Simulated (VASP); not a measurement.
Output of a VASP run:

**OSZICAR**
```
...
DAV:   1    -0.319893386233E+02    0.13042E-01   -0.20739E+01   784   0.171E+01    0.699E-01
DAV:   2    -0.320063530253E+02   -0.17014E-01   -0.18978E-01   864   0.170E+00    0.270E-01
DAV:   3    -0.320061080241E+02    0.24500E-03   -0.20109E-03   904   0.202E-01    0.194E-01
DAV:   4    -0.320059449422E+02    0.16308E-03   -0.67212E-04   864   0.101E-01    0.652E-02
DAV:   5    -0.320059650281E+02   -0.20086E-04   -0.15799E-04   912   0.465E-02    0.182E-02
DAV:   6    -0.320059676381E+02   -0.26100E-05   -0.92254E-06   560   0.111E-02
  14 F= -.32005968E+02 E0= -.32005968E+02  d E =-.179551E-01
       N       E                     dE             d eps       ncg     rms          rms(c)
DAV:   1    -0.319904277493E+02    0.15537E-01   -0.24244E+01   768   0.187E+01    0.797E-01
DAV:   2    -0.320123438649E+02   -0.21916E-01   -0.24307E-01   864   0.189E+00    0.302E-01
DAV:   3    -0.320120184578E+02    0.32541E-03   -0.24623E-03   912   0.218E-01    0.221E-01
DAV:   4    -0.320118262579E+02    0.19220E-03   -0.98229E-04   864   0.110E-01    0.705E-02
DAV:   5    -0.320118596812E+02   -0.33423E-04   -0.19079E-04   888   0.430E-02    0.176E-02
DAV:   6    -0.320118610851E+02   -0.14039E-05   -0.63953E-06   536   0.881E-03
  15 F= -.32011861E+02 E0= -.32011861E+02  d E =-.589345E-02
       N       E                     dE             d eps       ncg     rms          rms(c)
DAV:   1    -0.320115404817E+02    0.31920E-03   -0.50467E-01   776   0.269E+00    0.114E-01
DAV:   2    -0.320120001678E+02   -0.45969E-03   -0.50831E-03   864   0.266E-01    0.435E-02
DAV:   3    -0.320119947481E+02    0.54197E-05   -0.51087E-05   872   0.303E-02    0.320E-02
DAV:   4    -0.320119942875E+02    0.46060E-06   -0.24989E-05   680   0.181E-02
  16 F= -.32011994E+02 E0= -.32011994E+02  d E =-.602665E-02
       N       E                     dE             d eps       ncg     rms          rms(c)
DAV:   1    -0.320112112599E+02    0.78349E-03   -0.35271E+00   768   0.714E+00    0.319E-01
DAV:   2    -0.320143396608E+02   -0.31284E-02   -0.35289E-02   872   0.716E-01    0.128E-01
DAV:   3    -0.320142769506E+02    0.62710E-04   -0.40815E-04   912   0.848E-02    0.917E-02
DAV:   4    -0.320142500278E+02    0.26923E-04   -0.19453E-04   864   0.487E-02    0.212E-02
DAV:   5    -0.320142543564E+02   -0.43285E-05   -0.26236E-05   712   0.186E-02
  17 F= -.32014254E+02 E0= -.32014254E+02  d E =-.226007E-02
       N       E                     dE             d eps       ncg     rms          rms(c)
DAV:   1    -0.320138824040E+02    0.36762E-03   -0.59720E-01   768   0.294E+00    0.135E-01
DAV:   2    -0.320144150673E+02   -0.53266E-03   -0.60470E-03   872   0.295E-01    0.513E-02
DAV:   3    -0.320144054848E+02    0.95825E-05   -0.69860E-05   912   0.349E-02    0.362E-02
DAV:   4    -0.320144029029E+02    0.25819E-05   -0.30062E-05   656   0.195E-02
  18 F= -.32014403E+02 E0= -.32014403E+02  d E =-.240862E-02
       N       E                     dE             d eps       ncg     rms          rms(c)
DAV:   1    -0.320140611713E+02    0.34431E-03   -0.14109E+00   768   0.439E+00    0.158E-01
DAV:   2    -0.320150328376E+02   -0.97167E-03   -0.11117E-02   856   0.404E-01    0.625E-02
DAV:   3    -0.320150201371E+02    0.12701E-04   -0.12971E-04   880   0.487E-02    0.446E-02
DAV:   4    -0.320150106437E+02    0.94933E-05   -0.47327E-05   704   0.238E-02
  19 F= -.32015011E+02 E0= -.32015011E+02  d E =-.607741E-03
```

**OUTCAR**
```
------------------------ aborting loop because EDIFF is reached ----------------------------------------
  FORCE on cell =-STRESS in cart. coord.  units (eV):
  Direction    XX          YY          ZZ          XY          YZ          ZX
  --------------------------------------------------------------------------------------
  Total       -0.7531649     -1.9647355     -0.5275793      0.0000000      0.0000000      0.0000000
  in kB       -1.4346167     -3.7423972     -1.0049248      0.0000000      0.0000000      0.0000000
  external PRESSURE =      -2.0606462 kB  Pullay stress =       0.0000000 kB
  volume of cell :      841.13
      direct lattice vectors                 reciprocal lattice vectors
     7.154772367  0.000000000  0.000000000     0.139766851  0.000000000  0.000000000
     0.000000000  4.394935712  0.000000000     0.000000000  0.227534614  0.000000000
     0.000000000  0.000000000 26.749548287     0.000000000  0.000000000  0.037383809
 POSITION                                       TOTAL-FORCE (eV/Angst)
 -----------------------------------------------------------------------------------
      0.34679      0.00000     17.17998         0.023506      0.000000      0.005701
      3.42512      2.19747     16.66843         0.000397      0.000000      0.023816
      7.05231      2.19747     13.93143         0.010100      0.000000     -0.003964
      3.47493      0.00000     12.81812         0.010100      0.000000      0.003964
      7.00251      0.00000     10.08112         0.000397      0.000000     -0.023816
      3.92417      2.19747      9.56957         0.023506      0.000000     -0.005701
      2.76517      0.00000     18.02032        -0.004672      0.000000      0.012987
      6.18970      2.19747     16.50243        -0.019165      0.000000     -0.002099
      2.60104      2.19747     14.06947        -0.010167      0.000000      0.016549
      6.17842      0.00000     12.68008        -0.010167      0.000000     -0.016549
      2.61231      0.00000     10.24712        -0.019165      0.000000      0.002099
      6.34255      2.19747      8.72923        -0.004672      0.000000     -0.012987
 -----------------------------------------------------------------------------------
    total drift:                                0.001283      0.000000      0.000009
  FREE ENERGIE OF THE ION-ELECTRON SYSTEM (eV)
  ---------------------------------------------------
  free  energy   TOTEN  =       -32.0150106437 eV

  energy  without entropy=      -32.0150106437  energy(sigma->0) =      -32.01501064

 reached required accuracy - stopping structural energy minimisation
```
(Selected blocks of OUTCAR.)

**POSCAR**
```
CdSe(100) slab
1
    7.1547723670     0.0000000000     0.0000000000
    0.0000000000     4.3949357119     0.0000000000
    0.0000000000     0.0000000000    26.7495482871
Cd Se
6 6
Direct
  0.0000000000   0.0000000000   0.6660020000
  0.5000000000   0.5000000000   0.6185730000
  0.0000000000   0.5000000000   0.5237150000
  0.5000000000   0.0000000000   0.4762850000
  0.0000000000   0.0000000000   0.3814270000
  0.5000000000   0.5000000000   0.3339980000
  0.3760000000   0.0000000000   0.6660020000
  0.8760000000   0.5000000000   0.6185730000
  0.3760000000   0.5000000000   0.5237150000
  0.8760000000   0.0000000000   0.4762850000
  0.3760000000   0.0000000000   0.3814270000
  0.8760000000   0.5000000000   0.3339980000
```

Task: Reconstruct the remaining input files.

Result: Several could match; the one computed here: the input of the run itself, PBE GGA, plane waves, VASP's PBE PAW potentials (set 64).

INCAR:
```
ALGO = Normal
DIPOL = 0.5 0.5 0.5
EDIFF = 1E-5
EDIFFG = -0.03
ENCUT = 400
GGA = PE
IBRION = 2
IDIPOL = 3
ISIF = 2
ISMEAR = 0
LASPH = T
LCHARG = F
LDIPOL = T
LMAXMIX = 4
LREAL = F
LWAVE = T
NELM = 100
NELMIN = 4
NSW = 50
PREC = Normal
SIGMA = 0.05
SYSTEM = CdSe(100) slab
```

### KPOINTS
```
Automatic mesh
0
Gamma
3 5 1
0 0 0
```

POTCAR, in this order: Cd Se (PBE.64 set). Program: vasp_std.

The cell is a thin slab with vacuum, built from CdSe (wurtzite): (100) face.
